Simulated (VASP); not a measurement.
Here is the system:

```xyz
1
Lattice="-2.5132 2.5132 2.5132 2.5132 -2.5132 2.5132 2.5132 2.5132 -2.5132" Properties=species:S:1:pos:R:3 pbc="T T T"
Ba     2.5132     2.5132    -2.5132
```

All values below come from PBE GGA, VASP's PBE PAW potentials (set 64) (plane waves; VASP 6.6.1). Numerical set-up: 480 eV cut-off, 10×10×10 Γ-centred mesh, first-order Methfessel-Paxton smearing of 0.10 eV, potentials Ba_sv.

Each row applies one change to this cell, which was relaxed at other settings and keeps the small stress of the first row; at a fixed cut-off the stress holds a Pulay part, so it need not integrate to ΔE exactly. Stress is in GPa, positive when the cell is compressed.

| change | ΔE (meV/atom) | σxx | σyy | σzz | largest shear component, with its sign (GPa) | largest force (eV/Å) |
|---|---|---|---|---|---|---|
| none | 0.0 | 0.03 | 0.03 | 0.03 | 0.00 | 0.000 |
| biaxial strain of -0.5 % in the xz plane | 0.4 | 0.13 | 0.10 | 0.13 | 0.00 | 0.000 |
| biaxial strain of -2.0 % in the yz plane | 3.7 | 0.34 | 0.44 | 0.44 | 0.00 | 0.000 |
| isotropic strain of -3.0 % | 16.1 | 0.95 | 0.95 | 0.95 | 0.00 | 0.000 |
| isotropic strain of -2.0 % | 7.3 | 0.61 | 0.61 | 0.61 | 0.00 | 0.000 |
| uniaxial strain of +3.0 % along y | 1.6 | -0.18 | -0.31 | -0.18 | 0.00 | 0.000 |
| biaxial strain of +0.5 % in the xz plane | 0.0 | -0.07 | -0.04 | -0.07 | 0.00 | 0.000 |

Failed runs are left out, and for metals the shear rows, which the mesh's noise covers.

The compound is Ba in the bcc structure.
